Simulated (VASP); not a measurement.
# A VASP study of Lanthanum (rev-vdW-DF2): structure first, properties next, part 3 of 4

What structure and properties does rev-vdW-DF2 give Lanthanum, and how near are they to the measured ones? The start is a cell from a database of measured crystal structures.

VASP 6.6.1; rev-vdW-DF2; plane waves and PAW (La).

So far. Step 3 (Second relaxation): It ends with forces that vanish by symmetry and a pressure of 0.01 GPa. The volume moved by only 0.06 %, so the volume is settled. Step 4 (Density, ELF and potential (rev-vdW-DF2)): In this run the pressure is 0.00 GPa, small enough to go on. The relaxed cell has a = 3.703, c = 11.913 Å (conventional setting).

### Step 5. Bands along the symmetry lines (rev-vdW-DF2)

The mesh alone shows little of the dispersion and can miss band extrema, so KPOINTS_OPT adds a path through the symmetry points after the self-consistent cycle.

Contents of INCAR:

```
SYSTEM = La
PREC = Accurate
ENCUT = 400
EDIFF = 1E-06
NELM = 100
ISMEAR = 1
SIGMA = 0.2
LREAL = .FALSE.
ALGO = Normal
GGA = MK
AGGAC = 0
LUSE_VDW = .TRUE.
PARAM1 = 0.1234
PARAM2 = 0.711357
ZAB_VDW = -1.8867
LASPH = .TRUE.
NBANDS = 36
LORBIT = 11
LWAVE = .FALSE.
LCHARG = .FALSE.
KPAR = 4
```

Contents of POSCAR:

```
La
1.0
    3.7025810237      0.0000000000      0.0000000000
   -1.8512905119      3.2065292261      0.0000000000
    0.0000000000      0.0000000000     11.9131698402
La
4
Direct
    0.0000000000      0.0000000000      0.0000000000
    0.0000000000      0.0000000000      0.5000000000
    0.3333333333      0.6666666667      0.7500000000
    0.6666666667      0.3333333333      0.2500000000
```

Contents of KPOINTS:

```
Automatic mesh
0
Gamma
8 8 3
0 0 0
```

Contents of KPOINTS_OPT:

```
Line mode
16
Line-mode
Reciprocal
  0.00000000   0.00000000   0.00000000 GAMMA
  0.50000000   0.00000000   0.00000000 M

  0.50000000   0.00000000   0.00000000 M
  0.33333333   0.33333333   0.00000000 K

  0.33333333   0.33333333   0.00000000 K
  0.00000000   0.00000000   0.00000000 GAMMA

  0.00000000   0.00000000   0.00000000 GAMMA
  0.00000000   0.00000000   0.50000000 A

  0.00000000   0.00000000   0.50000000 A
  0.50000000   0.00000000   0.50000000 L

  0.50000000   0.00000000   0.50000000 L
  0.33333333   0.33333333   0.50000000 H

  0.33333333   0.33333333   0.50000000 H
  0.00000000   0.00000000   0.50000000 A

  0.50000000   0.00000000   0.50000000 L
  0.50000000   0.00000000   0.00000000 M

  0.33333333   0.33333333   0.00000000 K
  0.33333333   0.33333333   0.50000000 H
```

The projector-augmented-wave data sets are La (PBE family, release 64).

The run is started by

```console
> mpirun -np 4 vasp_std
```

The program printed:

```text
[... set-up lines as in an earlier step ...]
 entering main loop
       N       E                     dE             d eps       ncg     rms          rms(c)
DAV:   1     0.548591489160E+03    0.54859E+03   -0.11834E+04  1448   0.135E+03
DAV:   2     0.988133783444E+02   -0.44978E+03   -0.43544E+03  1944   0.328E+02
DAV:   3     0.123707282761E+01   -0.97576E+02   -0.93962E+02  2240   0.168E+02
DAV:   4    -0.978390637734E+01   -0.11021E+02   -0.10577E+02  2756   0.616E+01
DAV:   5    -0.114130357680E+02   -0.16291E+01   -0.15942E+01  2880   0.260E+01    0.564E+00
DAV:   6    -0.116878171964E+02   -0.27478E+00   -0.26893E+00  2872   0.108E+01    0.285E+00
DAV:   7    -0.117637142844E+02   -0.75897E-01   -0.58244E-01  2864   0.569E+00    0.697E-01
DAV:   8    -0.117770855029E+02   -0.13371E-01   -0.12065E-01  2880   0.209E+00    0.158E-01
DAV:   9    -0.117802709641E+02   -0.31855E-02   -0.31199E-02  2880   0.122E+00    0.139E-01
DAV:  10    -0.117809556111E+02   -0.68465E-03   -0.80867E-03  2880   0.559E-01    0.803E-02
DAV:  11    -0.117811181402E+02   -0.16253E-03   -0.21504E-03  2880   0.303E-01    0.141E-02
DAV:  12    -0.117811738414E+02   -0.55701E-04   -0.62056E-04  2872   0.143E-01    0.717E-03
DAV:  13    -0.117811903901E+02   -0.16549E-04   -0.17059E-04  2720   0.768E-02    0.223E-03
DAV:  14    -0.117811951134E+02   -0.47234E-05   -0.46031E-05  2120   0.377E-02    0.861E-04
DAV:  15    -0.117811965885E+02   -0.14750E-05   -0.13868E-05  1976   0.215E-02    0.752E-04
DAV:  16    -0.117811970682E+02   -0.47975E-06   -0.43511E-06  1920   0.127E-02
   1 F= -.11781197E+02 E0= -.11783261E+02  d E =0.619030E-02
 Start KPOINTS_OPT (optional k-point list driver)
k-point batch [1-20\144]
       N       E                     dE             ncg
DAV:   1     0.540651982071E+04   -0.93453E+04     1440
DAV:   2    -0.370607576195E+04   -0.91126E+04     1920
DAV:   3    -0.576173162300E+04   -0.20557E+04     2248
DAV:   4    -0.599215330267E+04   -0.23042E+03     2768
DAV:   5    -0.602483307764E+04   -0.32680E+02     2864
DAV:   6    -0.603020216945E+04   -0.53691E+01     2872
DAV:   7    -0.603134004296E+04   -0.11379E+01     2880
DAV:   8    -0.603160945869E+04   -0.26942E+00     2872
DAV:   9    -0.603167881600E+04   -0.69357E-01     2880
DAV:  10    -0.603169617874E+04   -0.17363E-01     2872
DAV:  11    -0.603170061047E+04   -0.44317E-02     2880
DAV:  12    -0.603170169952E+04   -0.10890E-02     2752
DAV:  13    -0.603170196723E+04   -0.26771E-03     2240
DAV:  14    -0.603170203337E+04   -0.66139E-04     2016
DAV:  15    -0.603170204965E+04   -0.16278E-04     2016
DAV:  16    -0.603170205353E+04   -0.38792E-05     1904
DAV:  17    -0.603170205410E+04   -0.57729E-06     1560
[...]
k-point batch [141-144\144]
       N       E                     dE             ncg
DAV:   1     0.227365011032E+05   -0.45033E+04      288
DAV:   2     0.209694275385E+05   -0.17671E+04      392
DAV:   3     0.206216551711E+05   -0.34777E+03      448
DAV:   4     0.205814569206E+05   -0.40198E+02      552
DAV:   5     0.205745464770E+05   -0.69104E+01      576
DAV:   6     0.205732593882E+05   -0.12871E+01      576
DAV:   7     0.205729848715E+05   -0.27452E+00      576
DAV:   8     0.205729177655E+05   -0.67106E-01      576
DAV:   9     0.205728989865E+05   -0.18779E-01      576
DAV:  10     0.205728939965E+05   -0.49901E-02      576
DAV:  11     0.205728926044E+05   -0.13920E-02      576
DAV:  12     0.205728922439E+05   -0.36058E-03      528
DAV:  13     0.205728921534E+05   -0.90436E-04      384
DAV:  14     0.205728921307E+05   -0.22686E-04      384
DAV:  15     0.205728921249E+05   -0.58406E-05      384
DAV:  16     0.205728921234E+05   -0.14935E-05      384
DAV:  17     0.205728921232E+05   -0.21778E-06      312
```

It took 1.7 min on 4 MPI ranks of Intel Xeon 6975P-C (Granite Rapids), shared host; peak memory 2 GiB; 6.9 min of CPU time.

Parts of OUTCAR (step 5):

```text
   k-points           NKPTS =     20   k-points in BZ     NKDIM =     20   number of bands    NBANDS=     36

   NELECT =      44.0000    total number of electrons

 E-fermi :   8.3046

 k-point     1 :       0.0000    0.0000    0.0000
  band No.  band energies     occupation
    ...
     16      -7.3956      2.00000
     17       5.1434      2.00000
     18       6.4758      2.00000
     19       6.4845      2.00000
     20       6.4923      2.00000
     21       8.8233     -0.00151
     22       8.9600     -0.00004
     23       9.5535     -0.00000
     24       9.5536     -0.00000
     25       9.5618     -0.00000
    ...

Total vdW correction in eV:      5.0880022

  Total        0.0058261      0.0058261     -0.0112565     -0.0000000      0.0000000      0.0000000
  in kB        0.0659967      0.0659967     -0.1275102     -0.0000000      0.0000000      0.0000000
  external PRESSURE =       0.0014944 kB  Pullay stress =       0.0000000 kB

 POSITION                                       TOTAL-FORCE (eV/Angst)
 -----------------------------------------------------------------------------------
      0.00000      0.00000      0.00000        -0.000000      0.000000      0.000000
      0.00000      0.00000      5.95658        -0.000000      0.000000      0.000000
     -0.00000      2.13769      8.93488         0.000000     -0.000000      0.000000
      1.85129      1.06884      2.97829        -0.000000      0.000000      0.000000
 -----------------------------------------------------------------------------------
    total drift:                                0.000000     -0.000000      0.000000

  FREE ENERGIE OF THE ION-ELECTRON SYSTEM (eV)
  ---------------------------------------------------
  free  energy   TOTEN  =       -11.7811970682 eV

  energy  without entropy=      -11.7873873684  energy(sigma->0) =      -11.78326050

Total vdW correction in eV:      5.0879900

[... 9 parts as in an earlier step ...]

[... 7 further parts left out ...]
```

Spin-orbit coupling is off here; with elements this heavy it splits and shifts levels by tenths of an eV or more.

Numbers from this step:

```yaml
scf_cycles: 16
bands: 36
pressure: 1.49e-4 GPa
```

Electronic bands along the path, in eV, zero at the Fermi level; # counts the bands kept:

```csv
point,#3,#4,#5,#6,#7,#8,#9,#10
Γ,-1.82,-1.81,0.52,0.66,1.25,1.25,1.26,1.27
0.47 of the way,-1.14,-0.79,-0.36,-0.17,0.20,0.22,0.73,0.85
M,-1.64,-1.14,-0.73,-0.29,-0.22,0.44,1.01,1.19
0.53 of the way,-0.95,-0.56,-0.39,-0.14,-0.06,0.00,0.39,0.86
K,-0.71,-0.54,-0.54,0.08,0.24,0.24,0.88,0.99
0.47 of the way,-0.99,-0.52,-0.47,-0.38,0.15,0.29,0.32,0.36
Γ,-1.82,-1.81,0.52,0.66,1.25,1.25,1.26,1.27
0.47 of the way,-1.79,-1.68,0.54,0.90,1.05,1.27,1.27,1.34
A,-1.72,-1.72,0.76,0.76,1.27,1.27,1.32,1.32
0.53 of the way,-1.03,-1.03,-0.30,-0.30,0.35,0.35,0.81,0.81
L,-1.44,-1.44,-1.16,-1.16,0.64,0.64,1.29,1.29
0.53 of the way,-0.87,-0.87,-0.72,-0.72,0.29,0.29,0.92,0.92
H,-0.37,-0.37,-0.02,-0.02,0.03,0.03,0.93,0.93
0.47 of the way,-0.73,-0.73,-0.26,-0.26,0.03,0.03,0.46,0.46
A,-1.72,-1.72,0.76,0.76,1.27,1.27,1.32,1.32
jump to L,-1.44,-1.44,-1.16,-1.16,0.64,0.64,1.29,1.29
0.47 of the way,-1.56,-1.29,-0.92,-0.88,0.42,0.45,1.26,1.27
M,-1.64,-1.14,-0.73,-0.29,-0.22,0.44,1.01,1.19
jump to K,-0.71,-0.54,-0.54,0.08,0.24,0.24,0.88,0.99
0.47 of the way,-0.63,-0.34,-0.34,-0.06,0.20,0.20,0.90,0.97
H,-0.37,-0.37,-0.02,-0.02,0.03,0.03,0.93,0.93
```

There is no gap at this level.

### Step 6. Density of states (rev-vdW-DF2)

A density of states needs more k-points than a total energy; ISMEAR = -5 takes tetrahedra, and LORBIT projects the states on the PAW spheres. The mesh is finer than in the run before.

INCAR: that of step 5 with these lines changed.

```diff
@@ -5,3 +5,3 @@
 NELM = 100
-ISMEAR = 1
+ISMEAR = -5
 SIGMA = 0.2
@@ -21 +21,2 @@
 KPAR = 4
+NEDOS = 2001
```

POSCAR is that of step 5.

Contents of KPOINTS:

```
Automatic mesh
0
Gamma
12 12 4
0 0 0
```

The run is started by

```console
> mpirun -np 4 vasp_std
```

The program printed:

```text
[... set-up lines as in an earlier step ...]
 entering main loop
       N       E                     dE             d eps       ncg     rms          rms(c)
DAV:   1     0.551635794322E+03    0.55164E+03   -0.12043E+04  4120   0.136E+03
DAV:   2     0.998953288822E+02   -0.45174E+03   -0.43759E+03  5480   0.326E+02
DAV:   3     0.127429375202E+01   -0.98621E+02   -0.95243E+02  6464   0.168E+02
DAV:   4    -0.974708622750E+01   -0.11021E+02   -0.10608E+02  7840   0.626E+01
DAV:   5    -0.113909632014E+02   -0.16439E+01   -0.16151E+01  8208   0.260E+01    0.565E+00
DAV:   6    -0.116771117397E+02   -0.28615E+00   -0.27863E+00  8192   0.111E+01    0.286E+00
DAV:   7    -0.117567297103E+02   -0.79618E-01   -0.62043E-01  8168   0.573E+00    0.691E-01
DAV:   8    -0.117714632602E+02   -0.14734E-01   -0.13392E-01  8208   0.218E+00    0.178E-01
DAV:   9    -0.117749347209E+02   -0.34715E-02   -0.34860E-02  8200   0.131E+00    0.124E-01
DAV:  10    -0.117757492193E+02   -0.81450E-03   -0.90986E-03  8208   0.569E-01    0.888E-02
DAV:  11    -0.117759398814E+02   -0.19066E-03   -0.24320E-03  8176   0.335E-01    0.170E-02
DAV:  12    -0.117759995302E+02   -0.59649E-04   -0.68451E-04  8208   0.147E-01    0.984E-03
DAV:  13    -0.117760190513E+02   -0.19521E-04   -0.18518E-04  7784   0.865E-02    0.256E-03
DAV:  14    -0.117760228424E+02   -0.37911E-05   -0.51439E-05  6240   0.374E-02    0.274E-03
DAV:  15    -0.117760248725E+02   -0.20301E-05   -0.14351E-05  5704   0.246E-02    0.682E-04
DAV:  16    -0.117760254166E+02   -0.54409E-06   -0.43001E-06  5504   0.116E-02
   1 F= -.11776025E+02 E0= -.11776025E+02  d E =0.000000E+00
 -----------------------------------------------------------------------------
|                                                                             |
|           W    W    AA    RRRRR   N    N  II  N    N   GGGG   !!!           |
|           W    W   A  A   R    R  NN   N  II  NN   N  G    G  !!!           |
|           W    W  A    A  R    R  N N  N  II  N N  N  G       !!!           |
|           W WW W  AAAAAA  RRRRR   N  N N  II  N  N N  G  GGG   !            |
|           WW  WW  A    A  R   R   N   NN  II  N   NN  G    G                |
|           W    W  A    A  R    R  N    N  II  N    N   GGGG   !!!           |
|                                                                             |
|     Tetrahedron method does not include variations of the Fermi             |
|     occupations, so forces and stress will be inaccurate. We suggest        |
|     using a different smearing scheme ISMEAR = 1 or 2 for metals in         |
|     relaxations.                                                            |
|                                                                             |
 -----------------------------------------------------------------------------
```

The job ended after 68 s (4 MPI ranks; peak memory 2.3 GiB).

OUTCAR, selected parts (step 6):

```text
   k-points           NKPTS =     57   k-points in BZ     NKDIM =     57   number of bands    NBANDS=     36

   NELECT =      44.0000    total number of electrons

 E-fermi :   8.3419

 k-point     1 :       0.0000    0.0000    0.0000
  band No.  band energies     occupation
    ...
     16      -7.3924      2.00000
     17       5.1436      2.00000
     18       6.4783      2.00000
     19       6.4875      2.00000
     20       6.4928      2.00000
     21       8.8250      0.00000
     22       8.9626      0.00000
     23       9.5562      0.00000
     24       9.5563      0.00000
     25       9.5657      0.00000
    ...

Total vdW correction in eV:      5.0893636

  Total       -0.0106331     -0.0106331     -0.0208370      0.0000000     -0.0000000     -0.0000000
  in kB       -0.1204496     -0.1204496     -0.2360358      0.0000000     -0.0000000     -0.0000000
  external PRESSURE =      -0.1589783 kB  Pullay stress =       0.0000000 kB

 POSITION                                       TOTAL-FORCE (eV/Angst)
 -----------------------------------------------------------------------------------
      0.00000      0.00000      0.00000        -0.000000      0.000000      0.000000
      0.00000      0.00000      5.95658        -0.000000      0.000000      0.000000
     -0.00000      2.13769      8.93488        -0.000000      0.000000     -0.000000
      1.85129      1.06884      2.97829         0.000000      0.000000      0.000000
 -----------------------------------------------------------------------------------
    total drift:                                0.000000     -0.000000      0.000000

  FREE ENERGIE OF THE ION-ELECTRON SYSTEM (eV)
  ---------------------------------------------------
  free  energy   TOTEN  =       -11.7760254166 eV

  energy  without entropy=      -11.7760254166  energy(sigma->0) =      -11.77602542

Total vdW correction in eV:      5.0893532

[... 7 parts as in an earlier step ...]

[... 9 further parts left out ...]
```

With tetrahedra the forces and stress of a metal are not exact derivatives of the energy.

Numbers from this step:

```yaml
irreducible_k_points: 57
fermi_energy: 8.342 eV
pressure: -0.01590 GPa
dos_at_the_fermi_level: 8.053 states/eV/cell
```

The density of states has structure finer than the step of the table below, so its rows give means over 0.25 eV, whole bins alone (the curve runs from -12.0 to 0.884 eV). Peaks (eV: height): total -1.270: 8.92, -0.921: 8.14, -0.397: 6.68, 0.011: 8.90; La d -1.270: 2.75, -0.921: 2.72, -0.397: 2.41, 0.011: 2.97, 0.535: 2.42.

States under -12.0 eV and over 0.9 eV are left out. The density of states by energy, zero at the Fermi level; means over each step; values in states/eV/cell:

```csv
energy (eV),total,La d,La f
-3.50,0,0,0
-3.25,0.00383,0,0
-3.00,0.128,0,0
-2.75,0.253,0.00108,0
-2.50,0.376,0.00397,0
-2.25,0.517,0.0114,9.0e-5
-2.00,1.13,0.170,0.00352
-1.75,4.06,1.02,0.0310
-1.50,6.46,1.76,0.0776
-1.25,8.09,2.47,0.165
-1.00,6.99,2.31,0.186
-0.75,6.79,2.38,0.241
-0.50,5.91,2.14,0.291
-0.25,5.04,1.78,0.352
0.00,6.59,2.20,0.677
0.25,7.23,2.34,1.03
0.50,6.71,2.15,1.29
0.75,7.77,2.22,1.87
```

The finer mesh and the other smearing move the Fermi level by +0.04 eV from the 8×8×3 run, a small shift, which tests the Fermi level alone. Of the states within 0.3 eV of the Fermi level, the largest shares in the PAW spheres are La d 33 % and La f 11 %. The rest lies in smaller channels or between the spheres.

[end of part 3 of 4]

[Lines on the potential files, build, host, timing and source positions are cut from VASP's logs without a mark.]

[Logs are printed without paths, hosts, clocks, repeated set-up lines and the standing remarks that a program may print on its own settings, such as how far it seeks lower states.]

[Hosts, paths, dates, database ids (printed as entryN), source tags and the programs' standing remarks are cut or masked in the printed files.]

[A measured line is paired with the nearest computed mode of its activity, which favours agreement.]

[In band tables of VASP the shares of atoms and orbitals are scaled to a sum of 1 inside the atoms' spheres.]
